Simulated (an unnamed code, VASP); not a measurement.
# Mo (321) in two plane-wave programs

One calculation is typed for both programs; each brings its own data sets. How far apart do they land? The cell is taken from a series of runs on this material, whose earlier steps may have relaxed, scaled, displaced or heated it; both programs get it as it stands.

Calculated with the unnamed code; plane waves, with VASP 6.6.1 beside it; PBE.

## Step 1: The structure

The cell holds 11 atoms: 11 Mo. Its edges and angles: a = 2.728 Å, b = 6.865 Å, c = 25.419 Å, α = 90.0°, β = 90.0°, γ = 97.6°. Vacuum lies along c.

## Step 2: unnamed code: single point, PBE

The unnamed code runs on its default PAW (the set named soft_2) files.

With cell and atoms fixed, the geometry can't cause a difference; cores, projectors, grids and the points listed under the comparison can.

The input, input.yaml:

```yaml
crystal:
  lattice:
    - [2.72798002, 0.0, 0.0]
    - [-0.90932667, 6.80477773, 0.0]
    - [0.0, 0.0, 25.4187291202]
  atoms:
    - { symbol: Mo, position: [0.64285714, 0.92857143, 0.3343990945] }
    - { symbol: Mo, position: [0.85714286, 0.57142857, 0.3675192756] }
    - { symbol: Mo, position: [0.07142857, 0.21428571, 0.4006394567] }
    - { symbol: Mo, position: [0.2985563604, 0.8580285465, 0.4287466142] }
    - { symbol: Mo, position: [0.5194926643, 0.5046605928, 0.4637993796] }
    - { symbol: Mo, position: [0.7227547586, 0.1437894449, 0.4986827836] }
    - { symbol: Mo, position: [0.9272442524, 0.7878859186, 0.5316551832] }
    - { symbol: Mo, position: [0.1450664152, 0.4301112087, 0.565035971] }
    - { symbol: Mo, position: [0.3653111995, 0.0733836305, 0.5996293353] }
    - { symbol: Mo, position: [0.601144713, 0.7194120802, 0.6274164897] }
    - { symbol: Mo, position: [0.8118259375, 0.3655951249, 0.6565158951] }
kpoints:
  mp_grid: { grid: [22, 10, 1] }
hamiltonian:
  xc: pbe
scf:
  occupations: { method: fermi_dirac, width: 0.05 }
  convergence: { dr2_threshold: 1.0e-09 }
  n_extra_bands: 23
efield:
  axis: 3
  dipole_correction: true
  ramp_position: 0.97
  ramp_width: 0.06
output:
  band_densities:
    - { e_range: [-0.3, 0] }
    - { e_range: [-1.0, 0] }
    - { e_range: [-2.0, 0] }
    - { e_range: [0, 0.3] }
    - { e_range: [0, 1.0] }
    - { e_range: [0, 2.0] }
    - { e_range: [-2.0, -1.8] }
    - { e_range: [-1.8, -1.6] }
    - { e_range: [-1.6, -1.4] }
    - { e_range: [-1.4, -1.2] }
    - { e_range: [-1.2, -1.0] }
    - { e_range: [-1.0, -0.8] }
    - { e_range: [-0.8, -0.6] }
    - { e_range: [-0.6, -0.4] }
    - { e_range: [-0.4, -0.2] }
    - { e_range: [-0.2, 0.0] }
    - { e_range: [0.0, 0.2] }
    - { e_range: [0.2, 0.4] }
    - { e_range: [0.4, 0.6] }
    - { e_range: [0.6, 0.8] }
    - { e_range: [0.8, 1.0] }
    - { e_range: [1.0, 1.2] }
    - { e_range: [1.2, 1.4] }
    - { e_range: [1.4, 1.6] }
    - { e_range: [1.6, 1.8] }
    - { e_range: [1.8, 2.0] }
  band_residual_tolerance: 0.0001
  dos: { projected: true, e_range: [-5, 4] }
  write_potential: true
  write_density: true
  volumetric_format: npy
```

The run is started by

```
> dft run input.yaml --threads 4 --pin off --max-ram 6144MiB --backend cpu --events-out ev --progress --plain --runs-dir out
```

Numbers of over 12 decimals in the logs are rounded to 6 here.

Output:

```text
scf.n_extra_bands = 23 over 77 filled bands (N_el = 154.0): the run solves 100 bands
Engine: dft, aarch64-unknown-linux-gnu
Pseudopotentials: kind: paw
Pseudopotential: Mo, paw, valence charge 14, recommended cutoff 420 eV (normal), Mo.paw
Functional definition: PBE
  parameter kappa = 0.804
  parameter beta = 0.066725
  exchange = pbe_x(kappa = kappa, mu = beta*pi^2/3)
  correlation = pbe_c(beta = beta)
Crystal: 11 atoms, lattice volume = 471.855 Å³
Basis set: ecut = 420 eV, 9287 PW (Γ)
Bands: 100, of which v1, the nominal top of the filled ones, is band 77 counted from 1 (76 counted from 0)
Symmetry: 1 space group operations
Space group: P1 (ITA 1), of the structure as read, at distance tolerance 7.8e-5 Å
k-points: 112 of 220 (time reversal used)
Non-local potential: Mo, projectors of the file, l = 0: 3, l = 1: 2, l = 2: 2, l = 3: 1
PAW form: soft (Blöchl's): semilocal exchange-correlation on the pseudo side does not see the compensation charge
PAW one-centre angular grid: Mo, 590 points (default); XC on 64 Gauss nodes
Initial density: superposition of atomic densities (neutral atoms: chi_scale 0, normalization atom), corrected by the library's trained network
Initial wavefunctions: pseudopotential atomic-orbital guess
Functional: x = pbe(κ = 0.804, μ = 0.219515), c = pbe(β = 0.066725)
SCF iter   1: F=—  HF=-54509.155693 eV  |F-HF|=—  |Δ(HF+E_count)|=         —  Δρ=4.09e-3  dr2=1.66e-1  ethr=1.77e-3  p=-0.004 e·Å  D=-1.57e-3 V/Å  ΔV_dip=0.04 eV  dr2_dipole=2.50e-2  V_vac-E_F(+/−)=4.23/4.19 eV  ⟨swp⟩=8.5  Hψ=51825  notcnv=0  defer=117
efield: sawtooth ramp at fractional position 0.9700 (set: `efield.ramp_position`, or a place that a band, a saddle search or an elastic batch's reference lends), width 0.0600; the density the first Hamiltonian is built on has a dipole p = -0.004 e·Å; the dipole correction subtracts the counter field D = -1.57e-3 V/Å, which shifts the + side's vacuum level by +0.04 eV against the − side's; the planar-averaged density in the ramp window peaks in size at 5.1e-6 e/Å³
preconditioner: auto → LDOS  [metal: Δε(μ)=0.001 eV  Ē_g=4.270 eV  σ=0.050 eV  W_gap=0.00  n_scr=74 (ndim 8)  ℏωp=13.9 eV  f_vac=0.562  D(μ)=8.66/eV (n_scr^D=40)  β→1.0]
SCF iter   2: F=—  HF=-54509.160055 eV  |F-HF|=—  |Δ(HF+E_count)|=   4.36e-3  Δρ=2.22e-3  dr2=4.62e-2  ethr=1.08e-4  p=-0.009 e·Å  D=-3.27e-3 V/Å  ΔV_dip=0.08 eV  dr2_dipole=9.72e-4  V_vac-E_F(+/−)=4.20/4.11 eV  ⟨swp⟩=2.4  Hψ=19050  notcnv=0  defer=720
SCF iter   3: F=—  HF=-54509.154865 eV  |F-HF|=—  |Δ(HF+E_count)|=   5.19e-3  Δρ=5.76e-4  dr2=3.49e-3  ethr=3.00e-5  p=-0.008 e·Å  D=-3.10e-3 V/Å  ΔV_dip=0.08 eV  dr2_dipole=5.93e-6  V_vac-E_F(+/−)=4.20/4.12 eV  ⟨swp⟩=2.0  Hψ=14671  notcnv=0  defer=720
SCF iter   4: F=—  HF=-54509.154683 eV  |F-HF|=—  |Δ(HF+E_count)|=   1.82e-4  Δρ=1.38e-4  dr2=1.80e-4  ethr=2.26e-6  p=-0.008 e·Å  D=-3.21e-3 V/Å  ΔV_dip=0.08 eV  dr2_dipole=1.60e-7  V_vac-E_F(+/−)=4.20/4.11 eV  ⟨swp⟩=3.0  Hψ=15976  notcnv=0  defer=720
SCF iter   5: F=—  HF=-54509.154713 eV  |F-HF|=—  |Δ(HF+E_count)|=   3.00e-5  Δρ=4.14e-5  dr2=1.27e-5  ethr=1.17e-7  p=-0.008 e·Å  D=-3.23e-3 V/Å  ΔV_dip=0.08 eV  dr2_dipole=1.44e-7  V_vac-E_F(+/−)=4.20/4.11 eV  ⟨swp⟩=3.0  Hψ=17158  notcnv=0  defer=720
SCF iter   6: F=—  HF=-54509.154400 eV  |F-HF|=—  |Δ(HF+E_count)|=   3.13e-4  Δρ=1.63e-5  dr2=2.41e-6  ethr=8.22e-9  p=-0.008 e·Å  D=-3.23e-3 V/Å  ΔV_dip=0.08 eV  dr2_dipole=7.24e-8  V_vac-E_F(+/−)=4.19/4.11 eV  ⟨swp⟩=2.8  Hψ=18297  notcnv=0  defer=713
SCF iter   7: F=—  HF=-54509.154402 eV  |F-HF|=—  |Δ(HF+E_count)|=   1.99e-6  Δρ=5.18e-6  dr2=3.56e-7  ethr=1.57e-9  p=-0.008 e·Å  D=-3.23e-3 V/Å  ΔV_dip=0.08 eV  dr2_dipole=1.28e-9  V_vac-E_F(+/−)=4.19/4.11 eV  ⟨swp⟩=2.6  Hψ=18757  notcnv=0  defer=713
SCF iter   8: F=—  HF=-54509.154402 eV  |F-HF|=—  |Δ(HF+E_count)|=   8.31e-8  Δρ=1.77e-6  dr2=2.89e-8  ethr=2.31e-10  p=-0.008 e·Å  D=-3.23e-3 V/Å  ΔV_dip=0.08 eV  dr2_dipole=1.31e-10  V_vac-E_F(+/−)=4.19/4.11 eV  ⟨swp⟩=2.3  Hψ=16038  notcnv=0  defer=713
SCF iter   9: F=—  HF=-54509.154402 eV  |F-HF|=—  |Δ(HF+E_count)|=   2.50e-8  Δρ=7.09e-7  dr2=4.86e-9  ethr=1.88e-11  p=-0.008 e·Å  D=-3.22e-3 V/Å  ΔV_dip=0.08 eV  dr2_dipole=1.90e-10  V_vac-E_F(+/−)=4.19/4.11 eV  ⟨swp⟩=3.0  Hψ=21370  notcnv=0  defer=713
SCF iter  10: F=-54509.154402 eV  HF=-54509.154402 eV  |F-HF|=2.76e-10  |Δ(HF+E_count)|=   1.99e-9  Δρ=3.17e-7  dr2=9.34e-10  ethr=1.00e-12  p=-0.008 e·Å  D=-3.22e-3 V/Å  ΔV_dip=0.08 eV  dr2_dipole=1.39e-13  V_vac-E_F(+/−)=4.19/4.11 eV  ⟨swp⟩=16.5  Hψ=40981  notcnv=0
SCF 1 converged in 10 iterations: F = -54509.154402 eV  dr2 = 9.34e-10
  greatest PAW one-centre occupation: 0.999 electrons in one spin orbital (limit 2), on the Mo atom at site 10 (counted from 0), in its partial waves of l = 0
NSCF: frozen V_eff on 78 k-points
[...]
SCF converged after 10 iterations
Free energy (F): -54509.154402 eV
Harris-Foulkes:  -54509.154402 eV  (|F-HF|=2.76e-10)
Internal energy: -54509.081717 eV  (E = F + TS)
E sigma→0 (E₀):  -54509.118060 eV
Entropy (-TS):   -0.072685 eV (-6.608 meV/atom)
Fermi energy:    5.099811 eV
Dipole field:    D = -0.003223 V/Å  (p = -0.008405 e·Å, saw-weighted, corrected)
Work function:   Φ+ = 4.1943 eV   Φ− = 4.1124 eV
Levels:          The Fermi level and band energies are counted from a zero that moves with the ramp; work functions are not
--- Per-component energies (eV) ---
  E_band       = -3043.516717
  E_kinetic    = 4840.932396
  E_local      = -209310.098148  (includes V_loc(G=0)·N_el)
  E_nonlocal   = 1577.646606
  E_hartree    = 101970.747513
  E_xc         = -2009.970585
  E_vxc        = -2507.575352  (∫ρ·V_xc dr)
  E_paw        = -35215.548621  (= ΣΔE_a)
  E_vpaw       = -1585.886607  (= ΣTr[D̂ρ^β])
  E_aug_tail   = 0.000469  (compensation charges beyond the density's cutoff)
  E_efield     = 0.000014  (sawtooth field / dipole correction)
  E_vefield    = -0.029752  (∫n·V_field dr)
  E_ewald      = 83637.208640
  E_smearing   = -0.072685  (= −TS)
  E_closure    = -0.000000  (closes the sum)
  Σ components = -54509.154402   (vs F -54509.154402, Δ=0.00e0)
--- Band table (eV; the first three rows and the last of 112) ---
  k-point 0: bands = [... 73 lower, 4.1680, 4.2776, 4.8558, 5.0056, 5.3122, 5.3627, 5.6864, 5.8059, ... 19 higher]
  k-point 1: bands = [... 73 lower, 4.2025, 4.4094, 4.8517, 4.9627, 5.2271, 5.4458, 5.7427, 5.9382, ... 19 higher]
  k-point 2: bands = [... 73 lower, 4.3112, 4.4607, 4.7682, 4.8909, 5.3259, 5.6167, 5.9099, 6.0494, ... 19 higher]
  k-point 111: bands = [... 73 lower, 4.9775, 5.5346, 5.5530, 5.5997, 5.7782, 5.9654, 6.0301, 6.1869, ... 19 higher]
--- Band densities, each state counted as filled ---
  window                                       electrons  max residual (eV)  cut levels
  e_range: [-0.3, 0]                            2.727273             5.3e-6           0
  e_range: [-1, 0]                              9.236364             5.3e-6           0
  e_range: [-2, 0]                             23.590909             5.3e-6           0
  e_range: [0, 0.3]                             2.963636             3.2e-5           0
  e_range: [0, 1]                              12.163636             3.9e-5           0
  e_range: [0, 2]                              30.036364             3.5e-5           0
  e_range: [-2, -1.8]                           2.581818             3.0e-6           0
  e_range: [-1.8, -1.6]                         3.281818             2.9e-6           0
  e_range: [-1.6, -1.4]                         3.227273             2.9e-6           0
  e_range: [-1.4, -1.2]                         2.745455             3.0e-6           0
  e_range: [-1.2, -1]                           2.518182             2.9e-6           0
  e_range: [-1, -0.8]                           1.709091             2.9e-6           0
  e_range: [-0.8, -0.6]                         1.954545             2.9e-6           0
  e_range: [-0.6, -0.4]                         1.745455             2.8e-6           0
  e_range: [-0.4, -0.2]                         2.018182             2.9e-6           0
  e_range: [-0.2, 0]                            1.809091             5.3e-6           0
  e_range: [0, 0.2]                             1.790909             2.8e-5           0
  e_range: [0.2, 0.4]                           2.281818             3.7e-5           0
  e_range: [0.4, 0.6]                           2.509091             3.9e-5           0
  e_range: [0.6, 0.8]                           2.590909             3.5e-5           0
  e_range: [0.8, 1]                             2.990909             3.5e-5           0
  e_range: [1, 1.2]                             3.309091             3.3e-5           0
  e_range: [1.2, 1.4]                           3.700000             3.5e-5           0
  e_range: [1.4, 1.6]                           3.809091             3.5e-5           0
  e_range: [1.6, 1.8]                           3.345455             3.5e-5           0
  e_range: [1.8, 2]                             3.709091             3.4e-5           0
```

Run time: 5.8 min. Hardware: 4 threads of Arm Neoverse V2, shared host; peak memory 5.1 GiB.

In the SCF lines HF is the Harris–Foulkes energy and dr2 the Hartree energy of the density residual, in eV; the loop may stop once dr2 is under the threshold and the program's other checks hold. Hψ counts applications of the Hamiltonian.

(Continued in part 2 of 2.)

[Lines on the potential files, build, host, timing and source positions are cut from VASP's logs without a mark.]

[Logs are printed without paths, hosts, clocks, repeated set-up lines and the standing remarks that a program may print on its own settings, such as how far it seeks lower states.]

[Hosts, paths, dates, database ids (printed as entryN), source tags and the programs' standing remarks are cut or masked in the printed files.]

[VASP runs that did not converge can be left out without a line of their own.]
